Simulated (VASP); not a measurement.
VASP runs on Co$_{3}$Sn$_{2}$S$_{2}$ (space group R-3m) share one base input (LDA (Ceperley-Alder, Perdew-Zunger), plane waves, VASP's LDA PAW potentials (set 64)) and change the settings named in each case.

File KPOINTS:
```
K-points
0
gamma
  4 4 4
```

**POSCAR**
```
Co3(SnS)2
8.6783140
  0.3089517157   0.1783733569   0.5000000000
 -0.3089517157   0.1783733569   0.5000000000
  0.0000000000  -0.3567467137   0.5000000000
Co Sn S
3 2 2
Cart
  0.1544758579   0.0891866784   0.2500000000
 -0.1544758579   0.0891866784   0.2500000000
  0.0000000000  -0.1783733569   0.2500000000
  0.0000000000   0.0000000000   0.7500000000
  0.0000000000   0.0000000000   0.0000000000
 -0.0000000000  -0.0000000000   1.0793040000
  0.0000000000   0.0000000000   0.4206960000
```

### INCAR
```
ALGO = Normal
EDIFF = 1E-6
ENCUT = 300
ISIF = 2
ISMEAR = -1
ISPIN = 2
LASPH = .TRUE.
LCHARG = .FALSE.
LMAXMIX = 4
LORBIT = 11
LREAL = .FALSE.
LWAVE = .FALSE.
NELM = 100
PREC = Accurate
SIGMA = 0.136
SYSTEM = Co3(SnS)2
```

POTCAR, in this order: Co Sn_d S (LDA.64 set). Program: vasp_std. The INCAR's line for the spin-polarised start is left out here.

| change | E(σ→0) (eV/atom) | pressure (GPa) | largest force (eV/Å) | moment (μB) | −TS (eV) |
|---|---|---|---|---|---|
| base run | -6.5856 | -7.24 | 0.287 | 0.00 | -0.2783 |
| GGA = PS, POTCAR Co Sn_d S (PBE.64 set) | -6.2229 | ___ | ___ | 0.00 | ___ |
| GGA_COMPAT = .FALSE., ISPIN removed, LNONCOLLINEAR = .TRUE., LSORBIT = .TRUE., another spin-polarised start, program vasp_ncl | -6.6042 | -7.26 | 0.283 | - | -0.2784 |
| KPOINTS 6×6×6 Γ-centred mesh | -6.5870 | -7.24 | 0.279 | 0.00 | -0.2762 |
| LDAU = .TRUE., LDAUJ = 0 0 0, LDAUL = 2 -1 -1, LDAUTYPE = 2, LDAUU = 1.0 0 0 | -6.2056 | ___ | ___ | 0.06 | ___ |

**Question.** What belongs in the gaps?

**Answer.** 
- GGA = PS, POTCAR Co Sn_d S (PBE.64 set), pressure (GPa): -3.60
- GGA = PS, POTCAR Co Sn_d S (PBE.64 set), largest force (eV/Å): 0.027
- GGA = PS, POTCAR Co Sn_d S (PBE.64 set), −TS (eV): -0.2747
- LDAU = .TRUE., LDAUJ = 0 0 0, LDAUL = 2 -1 -1, LDAUTYPE = 2, LDAUU = 1.0 0 0, pressure (GPa): -8.09
- LDAU = .TRUE., LDAUJ = 0 0 0, LDAUL = 2 -1 -1, LDAUTYPE = 2, LDAUU = 1.0 0 0, largest force (eV/Å): 0.384
- LDAU = .TRUE., LDAUJ = 0 0 0, LDAUL = 2 -1 -1, LDAUTYPE = 2, LDAUU = 1.0 0 0, −TS (eV): -0.2660

Energies of different potentials or functionals have different zeros.  The run has a spin-polarised start. Co$_{3}$Sn$_{2}$S$_{2}$ is a ferromagnet at low temperature, but Fermi-Dirac smearing of 0.136 eV means a very high electronic temperature, which can quench its moment. The zero or tiny moments here, and the pressures and forces that go with them, are therefore not those of the magnetic ground state. Unless said otherwise, spin-orbit coupling is left out, though it shifts the bands of the heavy elements here. At 300 eV the pressure can carry a Pulay error.

Left out are runs that ran out of time, are held back, or changed the cell or the kind of run, fixed moments of cells without a moment, rows past the twelfth, gaps on odd meshes, pressures of charged cells and columns that move by less than the noise.

The structure comes from a computed database's Co3Sn2S2 entry (R-3m); how it stands against other phases isn't given here. The cell was not relaxed at this level, forces remain on its atoms.
